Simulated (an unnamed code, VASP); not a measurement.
**Cross-check of B2O between VASP and the unnamed code**

Aim: how closely do two programs agree when they are given the same cell, functional and k mesh? The cell is generated by rule, not measured, and may not be a known phase. The cell is taken from a series of runs on this material, whose earlier steps may have relaxed, scaled, displaced or heated it; both programs get it as it stands.

Calculated with the unnamed code; plane waves, with VASP 6.6.1 beside it; PBEsol.

The structure was built from a prototype and need not be the compound's stable phase.

**1. The structure**

Symmetry: R-3m, No. 166, trigonal system. Conventional cell: a = 3.415 Å, b = 3.415 Å, c = 16.731 Å, α = 90.00°, β = 90.00°, γ = 120.00°. B has 1 O at 1.87 Å nearest. B has 4 O at 2.27 to 2.31 Å and 3 B at 2.31 Å nearest. Nearest to O lie 1 B at 1.87 Å. Farther neighbours and most contacts between anions are not listed.

**2. The unnamed code: single point, PBEsol, pair 1**

The unnamed code runs on its default PAW (the set named soft_2) files.

With cell and atoms fixed, the geometry can't cause a difference; cores, projectors, grids and the points listed under the comparison can.

The input, input.yaml:

```yaml
crystal:
  lattice:
    - [0.0, 2.4148993545, 2.4148993545]
    - [-2.4148993545, 2.4148993545, 0.0]
    - [-2.4148993545, -2.4148993545, 4.829798709]
  atoms:
    - { symbol: B, position: [0.7380970261, 0.630951487, 0.8928544609] }
    - { symbol: B, position: [0.7619029739, 0.119048513, 0.3571455391] }
    - { symbol: B, position: [0.2619029739, 0.869048513, 0.6071455391] }
    - { symbol: B, position: [0.2380970261, 0.380951487, 0.1428544609] }
    - { symbol: O, position: [-0.0382525437, 0.5191262718, 0.5573788155] }
    - { symbol: O, position: [0.0382525437, -0.0191262718, -0.0573788155] }
kpoints:
  mp_grid: { grid: [12, 12, 12] }
hamiltonian:
  xc: pbesol
scf:
  occupations: { method: methfessel_paxton, width: 0.15 }
output:
  forces: true
  stress: true
  eigenvalues: true
```

Command:

```
> dft run input.yaml --threads 4 --pin off --max-ram 7168MiB --backend cpu --events-out ev --progress --plain --runs-dir out
```

Numbers of over 12 decimals in the logs are rounded to 6 here.

Log:

```text
Engine: dft, aarch64-unknown-linux-gnu
Pseudopotentials: kind: paw
Pseudopotential: B, paw, valence charge 3, recommended cutoff 420 eV (normal), B.paw
Pseudopotential: O, paw, valence charge 6, recommended cutoff 420 eV (normal), O.paw
Functional definition: PBEsol
  exchange = pbesol_x
  correlation = pbesol_c
Crystal: 6 atoms, lattice volume = 56.332 Å³
Basis set: ecut = 420 eV, 1105 PW (Γ), exchange–correlation on 48×48×80 points (8 copies of the dense FFT grid, shifted against one another)
Bands: 18, of which v1, the nominal top of the filled ones, is band 12 counted from 1 (11 counted from 0)
Symmetry: 12 space group operations
Space group: R-3m (ITA 166), of the structure as read, at distance tolerance 3.8e-5 Å
k-points: 189 of 1728
Non-local potential: B, projectors of the file, l = 0: 2, l = 1: 2, l = 2: 1
Non-local potential: O, projectors of the file, l = 0: 2, l = 1: 2, l = 2: 1
PAW form: soft (Blöchl's): semilocal exchange-correlation on the pseudo side does not see the compensation charge
PAW frozen core: B, regenerated for the run's functional, and the local potential with it (the file was generated under x = pbe(κ = 0.804, μ = 0.219515), c = pbe(β = 0.066725))
PAW frozen core: O, regenerated for the run's functional, and the local potential with it (the file was generated under x = pbe(κ = 0.804, μ = 0.219515), c = pbe(β = 0.066725))
PAW one-centre angular grid: B, 110 points (default); XC on 64 Gauss nodes
PAW one-centre angular grid: O, 110 points (default); XC on 64 Gauss nodes
Initial density: superposition of atomic densities (neutral atoms: chi_scale 0, normalization atom), corrected by the library's trained network
Initial wavefunctions: pseudopotential atomic-orbital guess
Functional: x = pbesol(κ = 0.804, μ = 0.123457), c = pbesol(β = 0.046)
SCF iter   1: F=—  HF=-1716.880072 eV  |F-HF|=—  |Δ(HF+E_count)|=         —  Δρ=1.31e-2  dr2=9.98e-2  ethr=1.77e-3  ⟨swp⟩=4.4  Hψ=14873  notcnv=0
preconditioner: auto → Kerker (q_TF=auto, 2.367 Å⁻¹)  [metal: Δε(μ)=0.012 eV  Ē_g=10.330 eV  σ=0.150 eV  W_gap=0.07  n_scr=16 (ndim 8)  ℏωp=24.2 eV  f_vac=0.000  D(μ)=2.27/eV (n_scr^D=22)]
SCF iter   2: F=—  HF=-1716.866204 eV  |F-HF|=—  |Δ(HF+E_count)|=   1.39e-2  S|Δr|=    0.00e0  Δρ=5.52e-3  dr2=2.51e-2  ethr=4.16e-4  ⟨swp⟩=1.0  Hψ=4914  notcnv=0
SCF iter   3: F=—  HF=-1716.862187 eV  |F-HF|=—  |Δ(HF+E_count)|=   4.02e-3  S|Δr|=    0.00e0  Δρ=1.09e-3  dr2=1.78e-3  ethr=1.05e-4  ⟨swp⟩=2.1  Hψ=4596  notcnv=0  defer=2
SCF iter   4: F=—  HF=-1716.861817 eV  |F-HF|=—  |Δ(HF+E_count)|=   3.69e-4  S|Δr|=    0.00e0  Δρ=2.72e-4  dr2=5.55e-5  ethr=7.41e-6  ⟨swp⟩=2.2  Hψ=3994  notcnv=0  defer=2
SCF iter   5: F=—  HF=-1716.861817 eV  |F-HF|=—  |Δ(HF+E_count)|=   7.58e-7  S|Δr|=    0.00e0  Δρ=6.25e-5  dr2=3.37e-6  ethr=2.31e-7  ⟨swp⟩=2.4  Hψ=5038  notcnv=0  defer=2
SCF iter   6: F=—  HF=-1716.861816 eV  |F-HF|=—  |Δ(HF+E_count)|=   1.63e-7  S|Δr|=    0.00e0  Δρ=1.35e-5  dr2=1.21e-7  ethr=1.40e-8  ⟨swp⟩=2.5  Hψ=5127  notcnv=0  defer=2
SCF iter   7: F=-1716.861816 eV  HF=-1716.861816 eV  |F-HF|=9.70e-10  |Δ(HF+E_count)|=   1.47e-8  S|Δr|=    0.00e0  Δρ=3.40e-6  dr2=9.86e-9  ethr=4.17e-10  ⟨swp⟩=5.9  Hψ=10870  notcnv=0
SCF 1 converged in 7 iterations: F = -1716.861816 eV  dr2 = 9.86e-9
  greatest PAW one-centre occupation: 0.900 electrons in one spin orbital (limit 2), on the O atom at site 5 (counted from 0), in its partial waves of l = 0
SCF converged after 7 iterations
Stability not checked: this state was not tested for a lower state beside it, because cold or Methfessel-Paxton smearing, or corrected tetrahedra, fill the levels in a way that the test cannot read (fill_not_monotonic; see scf.lower_state_search)
Free energy (F): -1716.861816 eV
Harris-Foulkes:  -1716.861816 eV  (|F-HF|=9.70e-10)
Internal energy: -1716.863246 eV  (E = F + TS)
E sigma→0 (E₀):  -1716.862174 eV
Entropy (-TS):   0.001430 eV (0.238 meV/atom)
Fermi energy:    7.338065 eV
--- Per-component energies (eV) ---
  E_band       = -18.343239
  E_kinetic    = 490.317831
  E_local      = -825.943363  (includes V_loc(G=0)·N_el)
  E_nonlocal   = 151.444964
  E_hartree    = 281.760081
  E_xc         = -259.802252
  E_vxc        = -321.557490  (∫ρ·V_xc dr)
  E_paw        = -601.013441  (= ΣΔE_a)
  E_vpaw       = -76.128631  (= ΣTr[D̂ρ^β])
  E_aug_tail   = 0.004366  (compensation charges beyond the density's cutoff)
  E_ewald      = -953.760851
  E_core_change = 0.129420  (= ΣΔE_core)
  E_smearing   = 0.001430  (= −TS)
  E_closure    = 0.000000  (closes the sum)
  Σ components = -1716.861816   (vs F -1716.861816, Δ=0.00e0)
--- Forces (eV/Å), atoms counted from 1 ---
  atom   1  B     -0.11651577    -0.11651577     0.11651577
  atom   2  B      0.73042958     0.73042958    -0.73042958
  atom   3  B      0.11651577     0.11651577    -0.11651577
  atom   4  B     -0.73042958    -0.73042958     0.73042958
  atom   5  O     -3.41756067    -3.41756067     3.41756067
  atom   6  O      3.41756067     3.41756067    -3.41756067
  max |Σ_I F_I| component: 4.44e-16 eV/Å
--- Stress (GPa, compression-positive) ---
      -16.325607      -0.506049       0.506049
       -0.506049     -16.325607       0.506049
        0.506049       0.506049     -16.325607
  P = ⅓ Tr σ = -16.3256 GPa (-163.256 kbar)
--- Band table (eV; the first three rows and the last of 189) ---
  k-point 0: bands = [... 8 lower, 2.0808, 4.2623, 5.9666, 7.5240, 7.5240, 8.4229, 8.4229, 9.5204, ... 2 higher]
  k-point 1: bands = [... 8 lower, 2.0720, 4.2696, 5.8426, 7.5428, 7.5428, 8.4392, 8.4392, 9.6346, ... 2 higher]
  k-point 2: bands = [... 8 lower, 2.0467, 4.2875, 5.5316, 7.5941, 7.5941, 8.4861, 8.4861, 9.8645, ... 2 higher]
  k-point 188: bands = [... 8 lower, 4.2982, 4.4993, 5.9556, 8.0847, 8.2545, 8.2743, 9.2081, 9.8544, ... 2 higher]
```

Elapsed: 1.8 s, on 4 threads of Arm Neoverse V2, shared host.

The run ends at a pressure of -16.33 GPa, with forces up to 5.9 eV/Å.

**3. VASP: single point, PBEsol, pair 1**

The same cell, functional, mesh and smearing now go to VASP, with its own data sets.

Lines of VASP's logs that name or quote its potential files are left out.

The input, INCAR:

```
SYSTEM = B2O
PREC = Accurate
ENCUT = 600
EDIFF = 1E-06
NELM = 120
ISMEAR = 1
SIGMA = 0.15
LREAL = .FALSE.
ALGO = Normal
GGA = PS
NBANDS = 18
LORBIT = 11
LWAVE = .FALSE.
LCHARG = .FALSE.
ISIF = 2
LASPH = .TRUE.
GGA_COMPAT = .FALSE.
KPAR = 2
```

The input, POSCAR:

```
B2O
1.0
    0.0000000000      2.4148993545      2.4148993545
   -2.4148993545      2.4148993545      0.0000000000
   -2.4148993545     -2.4148993545      4.8297987090
B O
4 2
Direct
    0.7380970260      0.6309514870      0.8928544610
    0.7619029738      0.1190485130      0.3571455392
    0.2619029738      0.8690485130      0.6071455392
    0.2380970260      0.3809514870      0.1428544610
    0.9617474562      0.5191262718      0.5573788156
    0.0382525436      0.9808737282      0.9426211846
```

The input, KPOINTS:

```
Automatic mesh
0
Gamma
12 12 12
0 0 0
```

PAW data sets: B and O (PBE family, release 64).

Command:

```
> mpirun -np 2 vasp_std
```

Log:

```text
[banner, memory and clock lines left out]
running    2 mpi-ranks, on    1 nodes
 distrk:  each k-point on    1 cores,    2 groups
 distr:  one band on    1 cores,    1 groups

 POSCAR found type information on POSCAR B O
 POSCAR found :  2 types and       6 ions
|                                                                             |
|               ----> ADVICE to this user running VASP <----                  |
|                                                                             |
|     You enforced a specific xc type in the INCAR file but a different       |
|     [... a line on the potential file left out ...]
|     I HOPE YOU KNOW WHAT YOU ARE DOING!                                     |
|                                                                             |

 LDA part: xc-table for (Slater+PW92), standard interpolation
 POSCAR, INCAR and KPOINTS ok, starting setup
 FFT: planning ... GRIDC
 FFT: planning ... GRID_SOFT
 FFT: planning ... GRID
 WAVECAR not read
 entering main loop
       N       E                     dE             d eps       ncg     rms          rms(c)
DAV:   1     0.767166408893E+02    0.76717E+02   -0.12419E+04  6804   0.134E+03
DAV:   2    -0.221077217983E+02   -0.98824E+02   -0.95780E+02  8062   0.235E+02
DAV:   3    -0.291183461961E+02   -0.70106E+01   -0.68294E+01  9898   0.552E+01
DAV:   4    -0.292052241037E+02   -0.86878E-01   -0.86621E-01  8696   0.612E+00
DAV:   5    -0.292061719580E+02   -0.94785E-03   -0.94718E-03  9596   0.592E-01    0.610E+00
DAV:   6    -0.283994084295E+02    0.80676E+00   -0.61302E+00  8628   0.162E+01    0.349E+00
DAV:   7    -0.282637902797E+02    0.13562E+00   -0.74479E-01  9260   0.657E+00    0.125E+00
DAV:   8    -0.282558018707E+02    0.79884E-02   -0.70959E-02  8252   0.189E+00    0.468E-01
DAV:   9    -0.282545395524E+02    0.12623E-02   -0.54736E-03  9232   0.507E-01    0.113E-01
DAV:  10    -0.282545302660E+02    0.92863E-05   -0.10950E-03  9318   0.195E-01    0.313E-02
DAV:  11    -0.282545165413E+02    0.13725E-04   -0.63401E-05  9642   0.541E-02    0.138E-02
DAV:  12    -0.282545172066E+02   -0.66523E-06   -0.17509E-05  9070   0.236E-02    0.509E-03
DAV:  13    -0.282545172455E+02   -0.38918E-07   -0.17078E-06  4498   0.930E-03
   1 F= -.28254517E+02 E0= -.28255005E+02  d E =0.146253E-02
```

From OUTCAR (step 3):

```text
ion  position               nearest neighbor table
   1  0.738  0.631  0.893-   5 1.87   6 1.99   6 1.99   6 1.99
   2  0.762  0.119  0.357-
   3  0.262  0.869  0.607-   6 1.87   5 1.99   5 1.99   5 1.99
   4  0.238  0.381  0.143-
   5  0.962  0.519  0.557-   1 1.87   3 1.99   3 1.99   3 1.99
   6  0.038  0.981  0.943-   3 1.87   1 1.99   1 1.99   1 1.99

  LATTYP: Found a trigonal (rhomboedric) cell.
 ALAT       =     5.9152711987
 COS(alpha) =     0.8333333333

 Subroutine GETGRP returns: Found 12 space group operations
 (whereof  6 operations were pure point group operations)

The static configuration has the point symmetry C_3v.
 The point group associated with its full space group is D_3d.

 Found    189 irreducible k-points:

   k-points           NKPTS =    189   k-points in BZ     NKDIM =    189   number of bands    NBANDS=     18

   dimension x,y,z NGX =    28 NGY =   28 NGZ =   48
   dimension x,y,z NGXF=    56 NGYF=   56 NGZF=   96

   ENCUT  =  600.0 eV  44.10 Ry    6.64 a.u.   6.82  6.82 11.81*2*pi/ulx,y,z

   NELECT =      24.0000    total number of electrons

 k-points in reciprocal lattice and weights: Automatic mesh
   0.00000000  0.00000000  0.00000000       0.001
   0.08333333  0.00000000  0.00000000       0.003
   0.16666667  0.00000000 -0.00000000       0.003
   0.25000000  0.00000000  0.00000000       0.003
   0.33333333  0.00000000  0.00000000       0.003
   0.41666667  0.00000000  0.00000000       0.003
   0.50000000  0.00000000  0.00000000       0.002
   0.00000000  0.08333333 -0.00000000       0.003
   0.16666667  0.08333333 -0.00000000       0.007
[...]
-0.08333333  0.08333333  0.41666667       0.003
   0.00000000  0.00000000  0.50000000       0.001

 average (electrostatic) potential at core
       1 -30.7613       2 -29.4696       3 -30.7613       4 -29.4696       5 -72.9881
       6 -72.9881

 E-fermi :   4.8911

 k-point     1 :       0.0000    0.0000    0.0000
  band No.  band energies     occupation
    ...
      7      -1.5149      2.00000
      8      -0.3664      2.00000
      9      -0.3664      2.00000
     10       1.8259      2.00000
     11       3.5167      2.00000
     12       5.0745     -0.07092
     13       5.0745     -0.07092
     14       5.9723     -0.00000
     15       5.9723     -0.00000
     16       7.0831     -0.00000
    ...

 k-point     2 :       0.0833    0.0000    0.0000
  band No.  band energies     occupation
    ...
      8      -0.4196      2.00000
      9      -0.1111      2.00000
     10       1.8610      2.00000
     11       3.6096      2.00000
     12       4.8625      1.31564
     13       5.0891     -0.06845
     14       5.7220     -0.00000
     15       6.2590     -0.00000
     16       7.3348     -0.00000
     17       8.1630      0.00000
    ...

 k-point     3 :       0.1667    0.0000   -0.0000
  band No.  band energies     occupation
    ...
      8      -0.5614      2.00000
      9       0.2257      2.00000
     10       2.0772      2.00000
     11       3.8795      2.00000
     12       4.4179      2.00008
     13       5.1905     -0.01618
     14       5.3574     -0.00010
     15       6.9242     -0.00000
     16       7.2811     -0.00000
     17       8.0463      0.00000
    ...

  Total       -5.7676379     -5.7676379     -5.7676379     -0.1604396      0.1604396      0.1604396
  in kB     -164.0406452   -164.0406452   -164.0406452     -4.5631528      4.5631528      4.5631528
  external PRESSURE =    -164.0406452 kB  Pullay stress =       0.0000000 kB

  energy-cutoff  :      600.00
  volume of cell :       56.33
      direct lattice vectors                 reciprocal lattice vectors
     0.000000000  2.414899355  2.414899355     0.207047966  0.207047966  0.207047966
    -2.414899355  2.414899355  0.000000000    -0.310571949  0.103523983 -0.103523983
    -2.414899355 -2.414899355  4.829798709    -0.103523983 -0.103523983  0.103523983

 POSITION                                       TOTAL-FORCE (eV/Angst)
 -----------------------------------------------------------------------------------
     -3.67984      1.14996      6.09474        -0.129756     -0.129756      0.129756
     -1.14996      1.26494      3.56486         0.728975      0.728975     -0.728975
     -3.56486      1.26494      3.56486         0.129756      0.129756     -0.129756
     -1.26494      1.14996      1.26494        -0.728975     -0.728975      0.728975
     -2.59965      2.23015      5.01455        -3.399502     -3.399502      3.399502
     -4.64505      0.18475      4.64505         3.399502      3.399502     -3.399502
 -----------------------------------------------------------------------------------
    total drift:                               -0.000000      0.000000      0.000000

  FREE ENERGIE OF THE ION-ELECTRON SYSTEM (eV)
  ---------------------------------------------------
  free  energy   TOTEN  =       -28.2545172455 eV

  energy  without entropy=      -28.2559797755  energy(sigma->0) =      -28.25500476

 total charge
# of ion       s       p       d       tot
------------------------------------------
    1        0.709   0.657   0.000   1.367
    2        0.822   0.582   0.000   1.404
    3        0.709   0.657   0.000   1.367
    4        0.822   0.582   0.000   1.404
    5        1.652   3.161   0.000   4.813
    6        1.652   3.161   0.000   4.813
--------------------------------------------------
tot          6.366   8.801   0.000  15.167

[... 3 further parts left out ...]
```

The run ends at a pressure of -16.40 GPa, with forces up to 5.9 eV/Å.

**4. Side by side**

Known differences besides the potentials themselves: the cutoff is 420 eV in the unnamed code and 600 eV in VASP; the unnamed code makes its cores anew for this functional, VASP keeps those of its PBE data sets. Total energies have different zeros and are not compared.

Both answers:

| quantity | unnamed code | VASP | difference |
| --- | --- | --- | --- |
| pressure (GPa) | -16.33 | -16.40 | +0.08 |

Forces (eV/Å; atoms numbered as in POSCAR):

| atom | unnamed code x, y, z | VASP x, y, z |
| --- | --- | --- |
| B1 | -0.117, -0.117, 0.117 | -0.130, -0.130, 0.130 |
| B2 | 0.730, 0.730, -0.730 | 0.729, 0.729, -0.729 |
| B3 | 0.117, 0.117, -0.117 | 0.130, 0.130, -0.130 |
| B4 | -0.730, -0.730, 0.730 | -0.729, -0.729, 0.729 |
| O5 | -3.418, -3.418, 3.418 | -3.400, -3.400, 3.400 |
| O6 | 3.418, 3.418, -3.418 | 3.400, 3.400, -3.400 |

The forces differ by 13 meV/Å r.m.s., which is 0.6 % of the r.m.s. force of 2.009 eV/Å (both taken over all components).

**5. The unnamed code: single point, PBEsol, pair 2**

With cell and atoms fixed, the geometry can't cause a difference; cores, projectors, grids and the points listed under the comparison can.

The cell is taken from a series of runs on this material, whose earlier steps may have relaxed, scaled, displaced or heated it; both programs get it as it stands.

input.yaml, the sections that differ from step 2:

```yaml
crystal:
  lattice:
    - [0.0, 2.4148993545, 2.4148993545]
    - [-2.4148993545, 2.4148993545, 0.0]
    - [-2.4148993545, -2.4148993545, 4.829798709]
  atoms:
    - { symbol: B, position: [0.7332614429, 0.6333692785, 0.9001078356] }
    - { symbol: B, position: [0.7667385571, 0.1166307215, 0.3498921644] }
    - { symbol: B, position: [0.2667385571, 0.8666307215, 0.5998921644] }
    - { symbol: B, position: [0.2332614429, 0.3833692785, 0.1501078356] }
    - { symbol: O, position: [-0.0537926396, 0.5268963198, 0.5806889594] }
    - { symbol: O, position: [0.0537926396, -0.0268963198, -0.0806889594] }
# kpoints, hamiltonian, scf, output: as in step 2
```

Command:

```
> dft run input.yaml --threads 4 --pin off --max-ram 7168MiB --backend cpu --events-out ev --progress --plain --runs-dir out
```

Log:

```text
[...]
Crystal: 6 atoms, lattice volume = 56.332 Å³
Basis set: ecut = 420 eV, 1105 PW (Γ), exchange–correlation on 48×48×80 points (8 copies of the dense FFT grid, shifted against one another)
Bands: 18, of which v1, the nominal top of the filled ones, is band 12 counted from 1 (11 counted from 0)
Symmetry: 12 space group operations
[...]
k-points: 189 of 1728
[...]
k-point 0: bands = [... 8 lower, 2.2575, 4.8790, 5.5906, 7.5925, 7.5925, 8.3772, 8.3772, 9.4359, ... 2 higher]
  k-point 1: bands = [... 8 lower, 2.2512, 4.8133, 5.5289, 7.6005, 7.6005, 8.4097, 8.4097, 9.5698, ... 2 higher]
  k-point 2: bands = [... 8 lower, 2.2333, 4.5833, 5.4301, 7.6219, 7.6219, 8.5040, 8.5040, 9.8998, ... 2 higher]
  k-point 188: bands = [... 8 lower, 3.8079, 4.0364, 5.3160, 7.6629, 8.1362, 8.2460, 9.5084, 10.1739, ... 2 higher]
[key lines of the parts left out:]
SCF converged after 7 iterations
Free energy (F): -1718.392145 eV
Fermi energy:    7.125859 eV
P = ⅓ Tr σ = -21.4160 GPa (-214.160 kbar)
```

Elapsed: 1.9 s, on 4 threads of Arm Neoverse V2, shared host.

The run ends at a pressure of -21.42 GPa, with forces up to 5.1 eV/Å.

(Part 1 of 2 ends here.)

[Lines on the potential files, build, host, timing and source positions are cut from VASP's logs without a mark.]

[Logs are printed without paths, hosts, clocks, repeated set-up lines and the standing remarks that a program may print on its own settings, such as how far it seeks lower states.]

[Hosts, paths, dates, database ids (printed as entryN), source tags and the programs' standing remarks are cut or masked in the printed files.]

[VASP runs that did not converge can be left out without a line of their own.]
